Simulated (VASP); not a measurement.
# HfBe2 (P6_222) in VASP: single point with r2SCAN

Aim: the single point of HfBe2 with r2SCAN.

All numbers are computed with VASP 6.6.1; they aren't measurements. Logs are shortened: lines on timing, memory, paths and dates and some standing lists are left out, and cuts for length are marked.

**1. The cell of the first run**

The structure is hexagonal, space group P6_222 (No. 180). The conventional cell has a = 4.362 Å, b = 4.362 Å, c = 5.988 Å, α = 90.00°, β = 90.00°, γ = 120.00°. Within 3.1 Å of Be (site symmetry 2) lie 5 Hf at 2.36 to 2.52 Å and 9 Be at 2.36 to 2.96 Å. Hf (site symmetry 222) has 10 Be at 2.36 to 2.52 Å and 4 Hf at 2.96 Å within 3.1 Å.

**2. Single point, r2SCAN**

POSCAR reads:

```
HfBe2
1.0
    4.3622870000      0.0000000000      0.0000000000
   -2.1811440000      3.7778520000      0.0000000000
    0.0000000000      0.0000000000      5.9882060000
Be Hf
6 3
Direct
    0.1670000000      0.3340000000      0.5000000000
    0.8330000000      0.1670000000      0.8333300000
    0.6660000000      0.8330000000      0.1666700000
    0.8330000000      0.6660000000      0.5000000000
    0.1670000000      0.8330000000      0.8333300000
    0.3340000000      0.1670000000      0.1666700000
    0.5000000000      0.0000000000      0.5000000000
    0.5000000000      0.5000000000      0.8333300000
    0.0000000000      0.5000000000      0.1666700000
```

INCAR.step1 reads:

```
ALGO     = Normal         # electronic algorithm
EDIFF    = 1E-4           # SCF threshold, eV
ENCUT    = 520            # plane-wave cutoff, eV
GGA      = PE             # functional
ISMEAR   = -1             # smearing method
LASPH    = T              # aspherical terms in the spheres
LCHARG   = F              # write CHGCAR
LREAL    = F              # projectors in reciprocal space
LWAVE    = T              # write WAVECAR
NBANDS   = 31             # bands
NELM     = 80             # most SCF steps
PREC     = Accurate       # precision mode
SIGMA    = 0.1            # smearing width, eV
```

INCAR.step2 reads:

```
ALGO     = Normal         # electronic algorithm
EDIFF    = 1E-7           # SCF threshold, eV
ENCUT    = 520            # plane-wave cutoff, eV
ISIF     = 2              # what is computed and relaxed
ISMEAR   = -1             # smearing method
ISTART   = 1            
LASPH    = T              # aspherical terms in the spheres
LCHARG   = T              # write CHGCAR
LELF     = T              # ELF
LMIXTAU  = T            
LREAL    = F              # projectors in reciprocal space
LVHAR    = T            
LWAVE    = F              # write WAVECAR
METAGGA  = R2SCAN         # meta-GGA
NBANDS   = 31             # bands
NELM     = 80             # most SCF steps
PREC     = Accurate       # precision mode
SIGMA    = 0.1            # smearing width, eV
```

KPOINTS reads:

```
k-points
0
Gamma
  9 9 6
```

Potentials or basis: VASP PAW PBE potentials, release 64 (Be, Hf_pv).

The run is started by

```sh
$ cat potpaw_PBE.64/Be/POTCAR potpaw_PBE.64/Hf_pv/POTCAR > POTCAR
$ cp INCAR.step1 INCAR
$ mpirun -np 1 vasp_std > vasp.out
$ cp INCAR.step2 INCAR
$ mpirun -np 1 vasp_std > vasp.out
```

OUTCAR:

```text
EDIFF = 1E-7
   ENCUT = 520
   ISIF = 2
   ISMEAR = -1
   ISTART = 1
   LASPH = T
   LREAL = F
   METAGGA = R2SCAN
   NELM = 80
   PREC = Accurate

 ion  position               nearest neighbor table
   1  0.167  0.334  0.500-   8 2.36   9 2.36   2 2.36   6 2.36   7 2.52   7 2.52   7 2.52
   2  0.833  0.167  0.833-   7 2.36   9 2.36   1 2.36   3 2.36   8 2.52   8 2.52   8 2.52
   3  0.666  0.833  0.167-   7 2.36   8 2.36   4 2.36   2 2.36   9 2.52   9 2.52   9 2.52
   4  0.833  0.666  0.500-   8 2.36   9 2.36   5 2.36   3 2.36   7 2.52   7 2.52   7 2.52
   5  0.167  0.833  0.833-   7 2.36   9 2.36   4 2.36   6 2.36   8 2.52   8 2.52   8 2.52
   6  0.334  0.167  0.167-   7 2.36   8 2.36   1 2.36   5 2.36   9 2.52   9 2.52   9 2.52
   7  0.500  0.000  0.500-   2 2.36   5 2.36   3 2.36   6 2.36   4 2.52   1 2.52   1 2.52   4 2.52
                             1 2.52   4 2.52   9 2.96   9 2.96   8 2.96   8 2.96
   8  0.500  0.500  0.833-   1 2.36   4 2.36   3 2.36   6 2.36   5 2.52   2 2.52   5 2.52   2 2.52
                             5 2.52   2 2.52   7 2.96   7 2.96   9 2.96   9 2.96
   9  0.000  0.500  0.167-   1 2.36   4 2.36   2 2.36   5 2.36   3 2.52   6 2.52   6 2.52   3 2.52
                             3 2.52   6 2.52   7 2.96   7 2.96   8 2.96   8 2.96

  LATTYP: Found a hexagonal cell.
 ALAT       =     4.3622870000
 C/A-ratio  =     1.3727216939

  Lattice vectors:

 A1 = (   4.3622870000,   0.0000000000,   0.0000000000)
 A2 = (  -2.1811440000,   3.7778520000,   0.0000000000)
 A3 = (   0.0000000000,   0.0000000000,   5.9882060000)

Analysis of symmetry for initial positions (statically):
=====================================================================
 Subroutine PRICEL returns:
 Original cell was already a primitive cell.

 Routine SETGRP: Setting up the symmetry group for a
 hexagonal supercell.

 Subroutine GETGRP returns: Found  4 space group operations
 (whereof  4 operations were pure point group operations)
 out of a pool of 24 trial point group operations.

The static configuration has the point symmetry D_2 .

Analysis of symmetry for dynamics (positions and initial velocities):
=====================================================================
 Subroutine PRICEL returns:
 Original cell was already a primitive cell.

 Routine SETGRP: Setting up the symmetry group for a
 hexagonal supercell.

 Subroutine GETGRP returns: Found  4 space group operations
 (whereof  4 operations were pure point group operations)
 out of a pool of 24 trial point group operations.

The dynamic configuration has the point symmetry D_2 .

 Subroutine INISYM returns: Found  4 space group operations
 (whereof  4 operations are pure point group operations),
 and found     1 'primitive' translations

----------------------------------------------------------------------------------------

                                     Primitive cell

  volume of cell :      98.6861

  direct lattice vectors                    reciprocal lattice vectors
     4.362287000  0.000000000  0.000000000     0.229237554  0.132350371  0.000000000
    -2.181144000  3.777852000  0.000000000     0.000000000  0.264700682  0.000000000
     0.000000000  0.000000000  5.988206000     0.000000000  0.000000000  0.166994923

  length of vectors
     4.362287000  4.362287804  5.988206000     0.264700731  0.264700682  0.166994923

  position of ions in fractional coordinates (direct lattice)
     0.167000000  0.334000000  0.500000000
     0.833000000  0.167000000  0.833330000
     0.666000000  0.833000000  0.166670000
     0.833000000  0.666000000  0.500000000
     0.167000000  0.833000000  0.833330000
     0.334000000  0.167000000  0.166670000
     0.500000000  0.000000000  0.500000000
     0.500000000  0.500000000  0.833330000
     0.000000000  0.500000000  0.166670000

  ion indices of the primitive-cell ions
   primitive index   ion index
                 1           1
                 2           2
                 3           3
                 4           4
                 5           5
                 6           6
                 7           7
                 8           8
                 9           9

----------------------------------------------------------------------------------------

 KPOINTS: k-points

Automatic generation of k-mesh.
 Grid dimensions read from file:
 generate k-points for:    9    9    6

 Generating k-lattice:

  Cartesian coordinates                     Fractional coordinates (reciprocal lattice)
     0.025470839  0.014705597  0.000000000     0.111111111  0.000000000  0.000000000
     0.000000000  0.029411187  0.000000000     0.000000000  0.111111111  0.000000000
     0.000000000  0.000000000  0.027832487     0.000000000  0.000000000  0.166666667

  Length of vectors
     0.029411192  0.029411187  0.027832487

  Shift w.r.t. Gamma in fractional coordinates (k-lattice)
     0.000000000  0.000000000  0.000000000

 Subroutine IBZKPT returns following result:
 ===========================================

 Found    100 irreducible k-points:

 Following reciprocal coordinates:
            Coordinates               Weight
  0.000000  0.000000  0.000000      1.000000
  0.111111  0.000000  0.000000      4.000000
  0.000000  0.111111  0.000000      2.000000
  0.222222  0.000000  0.000000      4.000000
  0.000000  0.222222  0.000000      2.000000
  0.333333  0.000000  0.000000      4.000000
[... 16 lines left out ...]
 -0.222222 -0.444444  0.000000      4.000000
  0.444444  0.333333  0.000000      4.000000
 [... further k-points ...]
   k-points           NKPTS =    100   k-points in BZ     NKDIM =    100   number of bands    NBANDS=     31
   number of dos      NEDOS =    301   number of ions     NIONS =      9
   total plane-waves  NPLWV =  49152
   dimension x,y,z NGX =    32 NGY =   32 NGZ =   48
   dimension x,y,z NGXF=    64 NGYF=   64 NGZF=   96
   ions per type =               6   3
   NGX,Y,Z   is equivalent  to a cutoff of  12.20, 12.20, 13.33 a.u.
   NGXF,Y,Z  is equivalent  to a cutoff of  24.39, 24.39, 26.65 a.u.
 SYSTEM =  unknown system
   PREC   = accura    normal or accurate (medium, high low for compatibility)
   ISTART =      1    job   : 0-new  1-cont  2-samecut
   ICHARG =      0    charge: 1-file 2-atom 10-const
   ISPIN  =      1    spin polarized calculation?
   LNONCOLLINEAR =      F non collinear calculations
   LSORBIT =      F    spin-orbit coupling
   LASPH  =      T    aspherical Exc in radial PAW
   ENCUT  =  520.0 eV  38.22 Ry    6.18 a.u.   8.11  8.11 11.13*2*pi/ulx,y,z
   NELM   =     80;   NELMIN=  2; NELMDL=  0     # of ELM steps
   EDIFF  = 0.1E-06   stopping-criterion for ELM
   LREAL  =      F    real-space projection
   EDIFFG = 0.1E-05   stopping-criterion for IOM
   NSW    =      0    number of steps for IOM
   IBRION =     -1    ionic relax: 0-MD 1-quasi-New 2-CG
   NFREE  =      0    steps in history (QN), initial steepest desc. (CG)
   ISIF   =      2    stress and relaxation
   ISYM   =      2    0-nonsym 1-usesym 2-fastsym
   POTIM  = 0.5000    time-step for ionic-motion
   TEBEG  =    0.0;   TEEND  =   0.0 temperature during run
   PSTRESS=    0.0 pullay stress
   NELECT =      42.0000    total number of electrons
   NUPDOWN=      -1.0000    fix difference up-down
   EMIN   =  10.00;   EMAX   =-10.00  energy-range for DOS
   EFERMI =   0.00;   METHOD = LEGACY
   ISMEAR =    -1;   SIGMA  =   0.10  broadening in eV -4-tet -1-fermi 0-gaus
   EFERMI_NEDOS =   21; number of points for ismear=-14 and -15
   IALGO  =     38    algorithm
   IMIX   =      4    mixing-type and parameters
     AMIX     =   0.40;   BMIX     =  1.00
     AMIX_MAG =   1.60;   BMIX_MAG =  1.00
  volume/ion in A,a.u.               =      10.97        74.00
  Fermi-wavevector in a.u.,A,eV,Ry     =   1.231419  2.327045 20.631786  1.516394
  Thomas-Fermi vector in A             =   2.366230
   LORBIT       =      0    0 simple, 1 ext, 2 COOP (PROOUT), +10 PAW based schemes
   METAGGA = R2SCAN    functional components
   LHFCALC =     F    Hartree Fock is set to
   AEXX    =    0.0000 exact exchange contribution
   IVDW    =     0    specifies the selected vdW correction
   LEPSILON=     F    determine dielectric tensor
   LRPA    =     F    only Hartree local field effects (RPA)
 non-spin polarized calculation
  energy-cutoff  :      520.00
  volume of cell :       98.69
 maximum number of plane-waves:      2671
   NGX = 17   NGY = 17   NGZ = 23

 number of electron      41.9999995 magnetization

 Free energy of the ion-electron system (eV)
  ---------------------------------------------------
  ext. energy  EPLUGINS =         0.00000000
  ---------------------------------------------------
  free energy    TOTEN  =      -153.50868072 eV

  energy without entropy =     -153.32147192  energy(sigma->0) =     -153.41507632

 E-fermi :   6.6833     XC(G=0): -12.4948

 val. band max:        6.6826141063   @ k =   0.0000   0.4444   0.5000
 cond. band min:       6.6846447216   @ k =   0.3333   0.2222   0.1667
 fundamental gap:      0.0020306153
 Fermi energy:         6.6833214009

 k-point     1 :       0.0000    0.0000    0.0000
  band No.  band energies     occupation
      1     -24.3174      2.00000
      2     -24.2447      2.00000
      3     -24.2446      2.00000
      4     -24.1602      2.00000
      5     -24.1601      2.00000
      6     -23.9279      2.00000
[... 23 lines left out ...]
     30      11.4327      0.00000
     31      14.6818      0.00000

 k-point     2 :       0.1111    0.0000    0.0000
  band No.  band energies     occupation
      1     -24.3319      2.00000
      2     -24.2547      2.00000
      3     -24.2531      2.00000
      4     -24.1713      2.00000
      5     -24.1453      2.00000
      6     -23.9192      2.00000
[... 23 lines left out ...]
     30      11.3200      0.00000
     31      14.0763      0.00000

 k-point     3 :       0.0000    0.1111    0.0000
  band No.  band energies     occupation
      1     -24.3319      2.00000
      2     -24.2547      2.00000
      3     -24.2532      2.00000
      4     -24.1713      2.00000
      5     -24.1453      2.00000
      6     -23.9192      2.00000
[... 23 lines left out ...]
     30      11.3200      0.00000
     31      14.0763      0.00000

 k-point     4 :       0.2222    0.0000    0.0000
  band No.  band energies     occupation
      1     -24.3613      2.00000
      2     -24.2831      2.00000
      3     -24.2650      2.00000
      4     -24.1887      2.00000
      5     -24.1287      2.00000
      6     -23.9081      2.00000
[... 635 lines left out ...]
     30      11.1015      0.00000
     31      12.9787      0.00000

 k-point    23 :      -0.2222   -0.4444    0.0000
  band No.  band energies     occupation
      1     -24.3928      2.00000
      2     -24.3269      2.00000
      3     -24.2943      2.00000
      4     -24.2506      2.00000
      5     -24.0753      2.00000
      6     -23.9767      2.00000
[... 23 lines left out ...]
     30      11.1014      0.00000
     31      12.9785      0.00000

 k-point    24 :       0.4444    0.3333    0.0000
  band No.  band energies     occupation
      1     -24.3928      2.00000
      2     -24.3269      2.00000
      3     -24.2943      2.00000
      4     -24.2506      2.00000
      5     -24.0754      2.00000
      6     -23.9767      2.00000
[... 23 lines left out ...]
     30      11.1015      0.00000
     31      12.9787      0.00000

 [... further k-points ...]
[... 5 lines left out ...]
  --------------------------------------------------------------------------------------
  -------------------------------------------------------------------------------------
  Total       16.4389713     16.4381389     41.7089352     -0.0000022      0.0000000      0.0000000
  in kB      266.8881632    266.8746482    677.1482772     -0.0000353      0.0000000      0.0000000
  external PRESSURE =     403.6370295 kB  Pullay stress =       0.0000000 kB

 VOLUME and BASIS-vectors are now :
 -----------------------------------------------------------------------------
  energy-cutoff  :      520.00
  volume of cell :       98.69
      direct lattice vectors                 reciprocal lattice vectors
     4.362287000  0.000000000  0.000000000     0.229237554  0.132350371  0.000000000
    -2.181144000  3.777852000  0.000000000     0.000000000  0.264700682  0.000000000
     0.000000000  0.000000000  5.988206000     0.000000000  0.000000000  0.166994923

 POSITION                                       TOTAL-FORCE (eV/Angst)
 -----------------------------------------------------------------------------------
     -0.00000      1.26180      2.99410         0.000000     -0.400089      0.000000
      3.26953      0.63090      4.99015         0.346442     -0.199881      0.000247
      1.08839      3.14695      0.99805         0.346442      0.199881     -0.000247
      2.18114      2.51605      2.99410        -0.000000      0.400089      0.000000
     -1.08839      3.14695      4.99015        -0.346442      0.199881      0.000247
      1.09275      0.63090      0.99805        -0.346442     -0.199881     -0.000247
      2.18114      0.00000      2.99410         0.000000      0.000000      0.000000
      1.09057      1.88893      4.99015         0.000000      0.000000      0.000780
     -1.09057      1.88893      0.99805         0.000000      0.000000     -0.000780
 -----------------------------------------------------------------------------------
    total drift:                                0.000000     -0.000000      0.000000

  FREE ENERGIE OF THE ION-ELECTRON SYSTEM (eV)
  ---------------------------------------------------
  free  energy   TOTEN  =      -153.5086807164 eV

  energy  without entropy=     -153.3214719178  energy(sigma->0) =     -153.41507632
```

Wall time 8.5 min (1 thread of Intel Xeon Platinum 8488C (Sapphire Rapids), shared host); peak memory 0.39 GiB.

Results:

```
Free energy            : -153.5087 eV
Pressure               : 40.4 GPa
Largest force          : 0.400 eV/Å
Band gap on the k mesh : zero (band 21 reaches 6.81 eV, above the bottom of band 22 at 6.38 eV)
```

Forces on the atoms (eV/Å):
```
Be   0.000 -0.400  0.000
Be   0.346 -0.200  0.000
Be   0.346  0.200  0.000
Be   0.000  0.400  0.000
Be  -0.346  0.200  0.000
Be  -0.346 -0.200  0.000
Hf   0.000  0.000  0.000
Hf   0.000  0.000  0.001
Hf   0.000  0.000 -0.001
```

Stress tensor (GPa, compression positive):
```
26.69  0.00  0.00
 0.00 26.69  0.00
 0.00  0.00 67.71
```

Caveat: the PAW data sets were made with another functional, which shifts forces and pressure a little; spin-orbit coupling is left out, which moves the levels of the heavy elements.
